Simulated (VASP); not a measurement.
# SiB2 in VASP: notebook

The runs below take SiB2 through single point, with PBE.

Everything below comes from runs of VASP 6.6.1. Logs are shortened: lines on timing, memory, paths and dates and some standing lists are left out, and cuts for length are marked.

## (1) The cell of the first run

The cell holds a sheet with vacuum, 3 atoms: a = 2.951 Å, b = 2.951 Å, c = 26.850 Å, α = 90.00°, β = 90.00°, γ = 120.00°.

The cell was built by a generator and needn't be a form met in nature.

## (2) Single point, PBE (species swapped into a sheet of the MB2-top type)

INCAR

```
SYSTEM = SiB2
ALGO = Normal
DIPOL = 0.5 0.5 0.276
EDIFF = 1E-6
ENCUT = 520
GGA = PE
IDIPOL = 3
ISIF = 2
ISMEAR = 0
LASPH = .True.
LCHARG = .False.
LDIPOL = .True.
LREAL = .False.
LWAVE = .False.
NBANDS = 12
NELM = 100
PREC = Accurate
SIGMA = 0.1
```

KPOINTS

```
k-points
0
Gamma
  18 18 1
  0 0 0
```

POSCAR

```
SiB2
1.0
    2.9512539562      0.0000000000      0.0000000000
   -1.4756269781      2.5558608991      0.0000000000
    0.0000000000      0.0000000000     26.8503959036
Si B
1 2
Direct
    0.0000000000      0.0000000000      0.3131564903
    0.3333333333      0.6666666667      0.2569293951
    0.6666666667      0.3333333333      0.2569293951
```

Potentials or basis: VASP PAW PBE potentials, release 64 (Si, B).

The run is started by

```bash
> cat potpaw_PBE.64/Si/POTCAR potpaw_PBE.64/B/POTCAR > POTCAR
> mpirun -np 1 vasp_std > vasp.out
```

OUTCAR:

```text
SYSTEM = SiB2
   EDIFF = 1E-6
   ENCUT = 520
   GGA = PE
   ISIF = 2
   ISMEAR = 0
   LASPH = .True.
   LREAL = .False.
   NELM = 100
   PREC = Accurate

 ion  position               nearest neighbor table
   1  0.000  0.000  0.313-   2 2.28   3 2.28   3 2.28   2 2.28   3 2.28   2 2.28
   2  0.333  0.667  0.257-   3 1.70   3 1.70   3 1.70   1 2.28   1 2.28   1 2.28
   3  0.667  0.333  0.257-   2 1.70   2 1.70   2 1.70   1 2.28   1 2.28   1 2.28

  LATTYP: Found a hexagonal cell.
 ALAT       =     2.9512539562
 C/A-ratio  =     9.0979618501

  Lattice vectors:

 A1 = (   2.9512539562,   0.0000000000,   0.0000000000)
 A2 = (  -1.4756269781,   2.5558608991,   0.0000000000)
 A3 = (   0.0000000000,   0.0000000000,  26.8503959036)

Analysis of symmetry for initial positions (statically):
=====================================================================
 Subroutine PRICEL returns:
 Original cell was already a primitive cell.

 Routine SETGRP: Setting up the symmetry group for a
 hexagonal supercell.

 Subroutine GETGRP returns: Found 12 space group operations
 (whereof 12 operations were pure point group operations)
 out of a pool of 24 trial point group operations.

The static configuration has the point symmetry C_6v.

Analysis of symmetry for dynamics (positions and initial velocities):
=====================================================================
 Subroutine PRICEL returns:
 Original cell was already a primitive cell.

 Routine SETGRP: Setting up the symmetry group for a
 hexagonal supercell.

 Subroutine GETGRP returns: Found 12 space group operations
 (whereof 12 operations were pure point group operations)
 out of a pool of 24 trial point group operations.

The dynamic configuration has the point symmetry C_6v.

 Subroutine INISYM returns: Found 12 space group operations
 (whereof 12 operations are pure point group operations),
 and found     1 'primitive' translations

----------------------------------------------------------------------------------------

                                     Primitive cell

  volume of cell :     202.5324

  direct lattice vectors                    reciprocal lattice vectors
     2.951253956  0.000000000  0.000000000     0.338839021  0.195628800  0.000000000
    -1.475626978  2.555860899  0.000000000     0.000000000  0.391257599  0.000000000
     0.000000000  0.000000000 26.850395904     0.000000000  0.000000000  0.037243399

  length of vectors
     2.951253956  2.951253956 26.850395904     0.391257599  0.391257599  0.037243399

  position of ions in fractional coordinates (direct lattice)
     0.000000000  0.000000000  0.313156490
     0.333333333  0.666666667  0.256929395
     0.666666667  0.333333333  0.256929395

  ion indices of the primitive-cell ions
   primitive index   ion index
                 1           1
                 2           2
                 3           3

----------------------------------------------------------------------------------------

 KPOINTS: k-points

Automatic generation of k-mesh.
 Grid dimensions read from file:
 generate k-points for:   18   18    1

 Generating k-lattice:

  Cartesian coordinates                     Fractional coordinates (reciprocal lattice)
     0.018824390  0.010868267  0.000000000     0.055555556  0.000000000  0.000000000
     0.000000000  0.021736533  0.000000000     0.000000000  0.055555556  0.000000000
     0.000000000  0.000000000  0.037243399     0.000000000  0.000000000  1.000000000

  Length of vectors
     0.021736533  0.021736533  0.037243399

  Shift w.r.t. Gamma in fractional coordinates (k-lattice)
     0.000000000  0.000000000  0.000000000

 Subroutine IBZKPT returns following result:
 ===========================================

 Found     37 irreducible k-points:

 Following reciprocal coordinates:
            Coordinates               Weight
  0.000000  0.000000  0.000000      1.000000
  0.055556  0.000000  0.000000      6.000000
  0.111111  0.000000  0.000000      6.000000
  0.166667  0.000000  0.000000      6.000000
  0.222222  0.000000  0.000000      6.000000
  0.277778  0.000000  0.000000      6.000000
[... 16 lines left out ...]
  0.333333  0.111111  0.000000     12.000000
  0.388889  0.111111  0.000000     12.000000
 [... further k-points ...]
   k-points           NKPTS =     37   k-points in BZ     NKDIM =     37   number of bands    NBANDS=     12
   number of dos      NEDOS =    301   number of ions     NIONS =      3
   total plane-waves  NPLWV = 115200
   dimension x,y,z NGX =    24 NGY =   24 NGZ =  200
   dimension x,y,z NGXF=    48 NGYF=   48 NGZF=  400
   ions per type =               1   2
   NGX,Y,Z   is equivalent  to a cutoff of  13.52, 13.52, 12.38 a.u.
   NGXF,Y,Z  is equivalent  to a cutoff of  27.04, 27.04, 24.77 a.u.
 SYSTEM =  SiB2
   PREC   = accura    normal or accurate (medium, high low for compatibility)
   ISTART =      0    job   : 0-new  1-cont  2-samecut
   ICHARG =      2    charge: 1-file 2-atom 10-const
   ISPIN  =      1    spin polarized calculation?
   LNONCOLLINEAR =      F non collinear calculations
   LSORBIT =      F    spin-orbit coupling
   LASPH  =      T    aspherical Exc in radial PAW
   ENCUT  =  520.0 eV  38.22 Ry    6.18 a.u.   5.49  5.49 49.92*2*pi/ulx,y,z
   NELM   =    100;   NELMIN=  2; NELMDL= -5     # of ELM steps
   EDIFF  = 0.1E-05   stopping-criterion for ELM
   LREAL  =      F    real-space projection
   EDIFFG = 0.1E-04   stopping-criterion for IOM
   NSW    =      0    number of steps for IOM
   IBRION =     -1    ionic relax: 0-MD 1-quasi-New 2-CG
   NFREE  =      0    steps in history (QN), initial steepest desc. (CG)
   ISIF   =      2    stress and relaxation
   ISYM   =      2    0-nonsym 1-usesym 2-fastsym
   POTIM  = 0.5000    time-step for ionic-motion
   TEBEG  =    0.0;   TEEND  =   0.0 temperature during run
   PSTRESS=    0.0 pullay stress
   NELECT =      10.0000    total number of electrons
   NUPDOWN=      -1.0000    fix difference up-down
   EMIN   =  10.00;   EMAX   =-10.00  energy-range for DOS
   EFERMI =   0.00;   METHOD = LEGACY
   ISMEAR =     0;   SIGMA  =   0.10  broadening in eV -4-tet -1-fermi 0-gaus
   EFERMI_NEDOS =   21; number of points for ismear=-14 and -15
   IALGO  =     38    algorithm
   IMIX   =      4    mixing-type and parameters
     AMIX     =   0.40;   BMIX     =  1.00
     AMIX_MAG =   1.60;   BMIX_MAG =  1.00
  volume/ion in A,a.u.               =      67.51       455.59
  Fermi-wavevector in a.u.,A,eV,Ry     =   0.600588  1.134947  4.907703  0.360706
  Thomas-Fermi vector in A             =   1.652503
   LORBIT       =      0    0 simple, 1 ext, 2 COOP (PROOUT), +10 PAW based schemes
   GGA     = PE    functional components
   LHFCALC =     F    Hartree Fock is set to
   AEXX    =    0.0000 exact exchange contribution
   IVDW    =     0    specifies the selected vdW correction
   LEPSILON=     F    determine dielectric tensor
   LRPA    =     F    only Hartree local field effects (RPA)
 non-spin polarized calculation
 Gauss-broadening in eV      SIGMA  =   0.10
  energy-cutoff  :      520.00
  volume of cell :      202.53
 maximum number of plane-waves:      5547
 NGX is ok and might be reduce to    24
   NGX = 11   NGY = 11   NGZ = 99

 number of electron      10.0000000 magnetization

 dipolmoment           0.000000      0.000000     -0.022226 electrons x Angstroem

 Free energy of the ion-electron system (eV)
  ---------------------------------------------------
  ext. energy  EPLUGINS =         0.00000000
  ---------------------------------------------------
  free energy    TOTEN  =       -17.09397003 eV

  energy without entropy =      -17.09119905  energy(sigma->0) =      -17.09258454

 E-fermi :  -3.8100     XC(G=0):  -2.2349

 val. band max:       -3.8429233730   @ k =   0.2222   0.2222   0.0000
 cond. band min:      -3.7570210382   @ k =   0.0556   0.0000   0.0000
 fundamental gap:      0.0859023348
 Fermi energy:        -3.8100081846

 k-point     1 :       0.0000    0.0000    0.0000
  band No.  band energies     occupation
      1     -18.0443      2.00000
      2     -11.2265      2.00000
      3      -6.2291      2.00000
      4      -3.4157      0.00000
      5      -3.4157      0.00000
      6       0.4719      0.00000
      7       1.0171      0.00000
      8       1.0171      0.00000
      9       1.6503      0.00000
     10       1.9740      0.00000
     11       2.2693      0.00000
     12       2.9868      0.00000

 k-point     2 :       0.0556    0.0000    0.0000
  band No.  band energies     occupation
      1     -17.9841      2.00000
      2     -11.1661      2.00000
      3      -6.1677      2.00000
      4      -3.7570      0.45365
      5      -3.6197      0.00710
      6       0.5318      0.00000
      7       0.9235      0.00000
      8       1.2816      0.00000
      9       1.7218      0.00000
     10       2.0446      0.00000
     11       2.3401      0.00000
     12       3.0567      0.00000

 k-point     3 :       0.1111    0.0000    0.0000
  band No.  band energies     occupation
      1     -17.8035      2.00000
      2     -10.9853      2.00000
      3      -5.9844      2.00000
      4      -4.6446      2.00000
      5      -4.1063      1.99997
      6       0.5879      0.00000
      7       0.7889      0.00000
      8       1.9038      0.00000
      9       1.9325      0.00000
     10       2.2558      0.00000
     11       2.5514      0.00000
     12       3.2655      0.00000
[... 286 lines left out ...]
 k-point    23 :       0.3333    0.1111    0.0000
  band No.  band energies     occupation
      1     -14.9601      2.00000
      2     -10.8834      2.00000
      3      -8.1369      2.00000
      4      -7.4796      2.00000
      5      -4.4034      2.00000
      6      -2.4102      0.00000
      7      -0.4633      0.00000
      8       1.5870      0.00000
      9       2.6138      0.00000
     10       3.9909      0.00000
     11       5.2758      0.00000
     12       5.6255      0.00000

 k-point    24 :       0.3889    0.1111    0.0000
  band No.  band energies     occupation
      1     -14.0913      2.00000
      2     -12.0411      2.00000
      3      -7.6637      2.00000
      4      -7.2601      2.00000
      5      -5.3006      2.00000
      6      -1.9123      0.00000
      7      -0.6146      0.00000
      8       0.6747      0.00000
      9       2.3960      0.00000
     10       4.7877      0.00000
     11       6.1602      0.00000
     12       6.3664      0.00000

 [... further k-points ...]

------------------------ aborting loop because EDIFF is reached ----------------------------------------

 vacuum level on the upper side and lower side of the slab       (xc-potential included)        -0.268         0.254

  FORCE on cell =-STRESS in cart. coord.  units (eV):
  Direction    XX          YY          ZZ          XY          YZ          ZX
  --------------------------------------------------------------------------------------
  -------------------------------------------------------------------------------------
  Total        0.0038337      0.0038337     -0.0405951      0.0000000      0.0000000      0.0000000
  in kB        0.0303273      0.0303273     -0.3211369      0.0000000      0.0000000      0.0000000
  external PRESSURE =      -0.0868274 kB  Pullay stress =       0.0000000 kB

 VOLUME and BASIS-vectors are now :
 -----------------------------------------------------------------------------
  energy-cutoff  :      520.00
  volume of cell :      202.53
      direct lattice vectors                 reciprocal lattice vectors
     2.951253956  0.000000000  0.000000000     0.338839021  0.195628800  0.000000000
    -1.475626978  2.555860899  0.000000000     0.000000000  0.391257599  0.000000000
     0.000000000  0.000000000 26.850395904     0.000000000  0.000000000  0.037243399

 POSITION                                       TOTAL-FORCE (eV/Angst)
 -----------------------------------------------------------------------------------
      0.00000      0.00000      8.40838        -0.000000      0.000000     -0.020336
     -0.00000      1.70391      6.89866        -0.000000     -0.000000      0.010168
      1.47563      0.85195      6.89866         0.000000     -0.000000      0.010168
 -----------------------------------------------------------------------------------
    total drift:                               -0.000000     -0.000000     -0.000107

  FREE ENERGIE OF THE ION-ELECTRON SYSTEM (eV)
  ---------------------------------------------------
  free  energy   TOTEN  =       -17.0939700343 eV

  energy  without entropy=      -17.0911990465  energy(sigma->0) =      -17.09258454

 vacuum level on the upper side and lower side of the slab         1.635         2.166
```

It took 89 s on 1 thread of Intel Xeon Platinum 8488C (Sapphire Rapids), shared host; peak memory 0.34 GiB.

What came out:

```yaml
Free_energy: -17.0940 eV
Largest_force: 0.020 eV/Å
Band_gap_on_the_k_mesh: none (metal or under the smearing width)
```

Forces in eV/Å, atoms in the order of the input:
```
Si   0.000  0.000 -0.020
B    0.000  0.000  0.010
B    0.000  0.000  0.010
```

Levels at points of the mesh, in eV from the Fermi level:
```tsv
k point	band 3	band 4	band 5	band 6	band 7	band 8
(0.00, 0.00, 0.00)	-2.42	0.39	0.39	4.28	4.83	4.83
(0.50, 0.00, 0.00)	-2.85	-2.68	-2.67	2.71	2.97	3.44
```

## (3) Single point, PBE (species swapped into a sheet of the MB2-top type)

Changes to INCAR since step 2:

```diff
@@ -1,4 +1,4 @@
 SYSTEM = SiB2
-ALGO = Normal
-DIPOL = 0.5 0.5 0.276
+ALGO = Fast
+DIPOL = 0.5 0.5 0.296
 EDIFF = 1E-6
```

KPOINTS is that of step 2.

POSCAR

```
SiB2
1.0
    2.9430290029      0.0000000000      0.0000000000
   -1.4715145015      2.5487378806      0.0000000000
    0.0000000000      0.0000000000     24.9772492000
Si B
1 2
Direct
    0.0000000000      0.0000000000      0.3370545118
    0.3333333333      0.6666666667      0.2759910240
    0.6666666667      0.3333333333      0.2759910240
```

Potentials or basis: VASP PAW PBE potentials, release 64 (Si, B).

The run is started by

```bash
> cat potpaw_PBE.64/Si/POTCAR potpaw_PBE.64/B/POTCAR > POTCAR
> mpirun -np 1 vasp_std > vasp.out
```

Wall time 2 min (1 thread of Intel Xeon Platinum 8488C (Sapphire Rapids), shared host); peak memory 0.34 GiB.

The run converged. Its results:

```yaml
Free_energy: -17.0919 eV
Largest_force: 0.155 eV/Å
Band_gap_on_the_k_mesh: none (metal or under the smearing width)
```

Forces on the atoms (eV/Å):
```
Si   0.000  0.000 -0.155
B    0.000  0.000  0.077
B    0.000  0.000  0.077
```

Levels at points of the mesh, in eV from the Fermi level:
```tsv
k point	band 2	band 3	band 4	band 5	band 6	band 7	band 8	band 9
(0.00, 0.00, 0.00)	-7.48	-2.49	0.47	0.47	4.21	4.97	4.97	5.44
(0.50, 0.00, 0.00)	-9.34	-2.78	-2.72	-2.70	2.70	2.90	3.53	5.89
```

(Continued in part 2 of 2.)
